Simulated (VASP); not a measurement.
# YbO in VASP: further runs, part 2 of 2

VASP 6.6.1. Earlier steps stand in the parts before.

## Step 3: Single point, PBE, non-collinear spin, zero start, spin-orbit coupling

File INCAR:

```
SYSTEM = YbO
PREC     = Accurate       ! precision mode
ENCUT    = 600            ! plane-wave cutoff, eV
EDIFF    = 1E-6           ! SCF threshold, eV
ISMEAR   = 0              ! smearing method
SIGMA    = 0.05           ! smearing width, eV
LREAL    = .False.        ! projectors in reciprocal space
LASPH    = .True.         ! aspherical terms in the spheres
NELM     = 200            ! most SCF steps
ALGO     = Normal         ! electronic algorithm
ISIF     = 2              ! what is computed and relaxed
LWAVE    = .False.        ! write WAVECAR
LCHARG   = .True.         ! write CHGCAR
MAGMOM   = 0 0 0 0 0 0    ! initial moments
LORBIT   = 11             ! projections on sites
LSORBIT  = .True.         ! spin-orbit coupling
GGA_COMPAT= .False.      
LORBMOM  = .True.       
LMAXMIX  = 6              ! l up to which the mixer works
GGA      = PE             ! functional
LVHAR    = .True.       
NBANDS   = 42             ! bands
```

File KPOINTS:

```
regular mesh
0
Gamma
  12 12 12
  0 0 0
```

File POSCAR:

```
YbO
1.0
    0.0000000000      2.6119025011      2.6119025011
    2.6119025011      0.0000000000      2.6119025011
    2.6119025011      2.6119025011      0.0000000000
Yb O
1 1
Direct
    0.0000000000      0.0000000000      0.0000000000
    0.2500000000      0.2500000000      0.2500000000
```

Potentials or basis: VASP PAW PBE potentials, release 64 (Yb, O).

Started as:

```console
> cat potpaw_PBE.64/Yb/POTCAR potpaw_PBE.64/O/POTCAR > POTCAR
> mpirun -np 1 vasp_ncl > vasp.out
```

OUTCAR:

```text
SYSTEM = YbO
   PREC = Accurate
   ENCUT = 600
   EDIFF = 1E-6
   ISMEAR = 0
   LREAL = .False.
   LASPH = .True.
   NELM = 200
   ISIF = 2
   LORBIT = 11
   LSORBIT = .True.
   GGA = PE

 ion  position               nearest neighbor table
   1  0.000  0.000  0.000-   2 2.26   2 2.26   2 2.26   2 2.26
   2  0.250  0.250  0.250-   1 2.26   1 2.26   1 2.26   1 2.26

  LATTYP: Found a face centered cubic cell.
 ALAT       =     5.2238050022

  Lattice vectors:

 A1 = (   0.0000000000,   2.6119025011,   2.6119025011)
 A2 = (   2.6119025011,   0.0000000000,   2.6119025011)
 A3 = (   2.6119025011,   2.6119025011,   0.0000000000)

Analysis of symmetry for initial positions (statically):
=====================================================================
 Subroutine PRICEL returns:
 Original cell was already a primitive cell.

 Routine SETGRP: Setting up the symmetry group for a
 face centered cubic supercell.

 Subroutine GETGRP returns: Found 24 space group operations
 (whereof 24 operations were pure point group operations)
 out of a pool of 48 trial point group operations.

The static configuration has the point symmetry T_d .

Analysis of symmetry for dynamics (positions and initial velocities):
=====================================================================
 Subroutine PRICEL returns:
 Original cell was already a primitive cell.

 Routine SETGRP: Setting up the symmetry group for a
 face centered cubic supercell.

 Subroutine GETGRP returns: Found 24 space group operations
 (whereof 24 operations were pure point group operations)
 out of a pool of 48 trial point group operations.

The dynamic configuration has the point symmetry T_d .
[... 1296 lines left out ...]

 orbital moment (y)

 # of ion     p       d       f       tot
 ------------------------------------------------
  1         0.000   0.000  -0.000   0.000
  2        -0.000   0.000   0.000  -0.000
 ------------------------------------------------
            0.000   0.000  -0.000   0.000

 orbital moment (z)

 # of ion     p       d       f       tot
 ------------------------------------------------
  1         0.000  -0.000  -0.000  -0.000
  2         0.000   0.000   0.000   0.000
 ------------------------------------------------
            0.000  -0.000  -0.000  -0.000

 Spin-Orbit-Coupling matrix elements

 Ion:    1  E_soc:     -1.7711339
 l=   1
     0.0000000    -0.2519303    -0.2519303
    -0.2519303     0.0000000    -0.2519303
    -0.2519303    -0.2519303     0.0000000
 l=   2
     0.0000000    -0.0001990     0.0000000    -0.0001990    -0.0010162
    -0.0001990     0.0000000    -0.0007621    -0.0001990    -0.0002540
     0.0000000    -0.0007621     0.0000000    -0.0007621     0.0000000
    -0.0001990    -0.0001990    -0.0007621     0.0000000    -0.0002540
    -0.0010162    -0.0002540     0.0000000    -0.0002540     0.0000000
 l=   3
     0.0000000    -0.0098451     0.0000000     0.0000000     0.0000000    -0.0043143    -0.0128807
    -0.0098451     0.0000000    -0.0164085     0.0000000    -0.0164085    -0.0262535    -0.0098451
     0.0000000    -0.0164085     0.0000000    -0.0107048    -0.0029094    -0.0007709     0.0000000
     0.0000000     0.0000000    -0.0107048     0.0000000    -0.0107048     0.0000000     0.0000000
     0.0000000    -0.0164085    -0.0029094    -0.0107048     0.0000000    -0.0007709     0.0000000
    -0.0043143    -0.0262535    -0.0007709     0.0000000    -0.0007709     0.0000000    -0.0043143
    -0.0128807    -0.0098451     0.0000000     0.0000000     0.0000000    -0.0043143     0.0000000

 Ion:    2  E_soc:     -0.0004361
 l=   1
     0.0000000    -0.0000727    -0.0000727
    -0.0000727     0.0000000    -0.0000727
    -0.0000727    -0.0000727     0.0000000
 l=   2
     0.0000000     0.0000000     0.0000000     0.0000000     0.0000000
     0.0000000     0.0000000     0.0000000     0.0000000     0.0000000
     0.0000000     0.0000000     0.0000000     0.0000000     0.0000000
     0.0000000     0.0000000     0.0000000     0.0000000     0.0000000
     0.0000000     0.0000000     0.0000000     0.0000000     0.0000000
 l=   3
     0.0000000     0.0000000     0.0000000     0.0000000     0.0000000     0.0000000     0.0000000
     0.0000000     0.0000000     0.0000000     0.0000000     0.0000000     0.0000000     0.0000000
     0.0000000     0.0000000     0.0000000     0.0000000     0.0000000     0.0000000     0.0000000
     0.0000000     0.0000000     0.0000000     0.0000000     0.0000000     0.0000000     0.0000000
     0.0000000     0.0000000     0.0000000     0.0000000     0.0000000     0.0000000     0.0000000
     0.0000000     0.0000000     0.0000000     0.0000000     0.0000000     0.0000000     0.0000000
     0.0000000     0.0000000     0.0000000     0.0000000     0.0000000     0.0000000     0.0000000

 total charge

# of ion       s       p       d       f       tot
--------------------------------------------------
    1        2.146   6.204   0.464  13.570  22.384
    2        1.559   3.453   0.000   0.000   5.012
--------------------------------------------------
tot          3.705   9.657   0.464  13.570  27.396

 magnetization (x)

# of ion       s       p       d       f       tot
--------------------------------------------------
    1        0.000  -0.000   0.000   0.000  -0.000
    2        0.000  -0.000   0.000   0.000  -0.000
--------------------------------------------------
tot          0.000  -0.000   0.000   0.000  -0.000

 magnetization (y)

# of ion       s       p       d       f       tot
--------------------------------------------------
    1        0.000   0.000   0.000   0.000   0.000
    2       -0.000  -0.000   0.000   0.000  -0.000
--------------------------------------------------
tot         -0.000  -0.000   0.000   0.000  -0.000

 magnetization (z)

# of ion       s       p       d       f       tot
--------------------------------------------------
    1        0.000  -0.000  -0.000  -0.000  -0.000
    2       -0.000  -0.000   0.000   0.000  -0.000
--------------------------------------------------
tot         -0.000  -0.000  -0.000  -0.000  -0.000
```

OSZICAR:

```text
N       E                     dE             d eps       ncg     rms          rms(c)
DAV:   1     0.279999394002E+03    0.28000E+03   -0.11134E+04 15142   0.108E+04
DAV:   2     0.438227943482E+02   -0.23618E+03   -0.21384E+03 15388   0.127E+03
DAV:   3    -0.822547002879E+01   -0.52048E+02   -0.50099E+02 13688   0.275E+02
[... 15 lines left out ...]
DAV:  19    -0.150769973512E+02    0.36785E-05   -0.17424E-05 18564   0.898E-02    0.248E-01
DAV:  20    -0.150769997487E+02   -0.23976E-05   -0.26146E-06 13948   0.178E-02    0.200E-01
DAV:  21    -0.150769826574E+02    0.17091E-04   -0.26240E-05 13554   0.216E-01    0.557E-02
DAV:  22    -0.150769832264E+02   -0.56908E-06   -0.17046E-05 18188   0.947E-02    0.254E-02
DAV:  23    -0.150769834721E+02   -0.24570E-06   -0.35125E-06 11484   0.199E-02
   1 F= -.15076983E+02 E0= -.15076878E+02  d E =-.211288E-03  mag=     0.0000     0.0000    -0.0000
```

stdout:

```text
POSCAR found type information on POSCAR YbO
 POSCAR found :  2 types and       2 ions
 scaLAPACK will be used
 LDA part: xc-table for (Slater+PW92), standard interpolation
 POSCAR, INCAR and KPOINTS ok, starting setup
 FFT: planning ... GRIDC
 FFT: planning ... GRID_SOFT
 FFT: planning ... GRID
 WAVECAR not read
 entering main loop
```

It took 8.4 min on 1 thread of AMD EPYC 9R45 (Zen 5), shared host; peak memory 0.49 GiB.

Results:

```yaml
Free_energy: -15.0770 eV
Pressure: -0.6 GPa
Net_moment: 0.00 μB per cell
Valence_electrons_inside_the_program's_atomic_spheres: Yb 22.38; O 5.01
```

Moments on the atoms (μB; x, y, z):
```
Yb  0.00 0.00 0.00
O   0.00 0.00 0.00
```

The state reached can hang on the start; a lower one may exist.
